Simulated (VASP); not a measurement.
Given:

```
CELL_PARAMETERS angstrom
     -2.82378     2.82378     1.54069
      2.82378    -2.82378     1.54069
      2.82378     2.82378    -1.54069
ATOMIC_POSITIONS crystal
  Hg 0.75000 0.25000 0.50000
  Hg 0.00000 0.00000 0.00000
```

The numbers are results of PBEsol GGA, VASP's PBE PAW potentials (set 64) (plane waves; VASP), not measurements. Numerical set-up: 300 eV cut-off, 8×8×8 Γ-centred mesh, Gaussian smearing of 0.10 eV, potentials Hg.

The ions, cell shape and volume are relaxed. Which structure does the run end with?

```
CELL_PARAMETERS angstrom
     -2.87793     2.87793     1.47790
      2.87793    -2.87793     1.47790
      2.87793     2.87793    -1.47790
ATOMIC_POSITIONS crystal
  Hg 0.75000 0.25000 0.50000
  Hg 0.00000 0.00000 0.00000
```
Space group I4_1/amd (141), at a tolerance of 0.03 Å.

How do energy and volume change from the first to the last step?

The energy (σ→0) changes by -5.7 meV/atom and the volume by -0.4 %, in 9 ionic steps.

The structure was generated: Hg was put into an ordered model structure, which need not be its known phase. This run relaxes it. Symmetry was kept, so distortions that lower it aren't found. The run is one of a series of settings (EDIFFG = -0.01, IBRION = 2, ISIF = 3, NSW = 50 against the base run), some of them coarse on purpose.
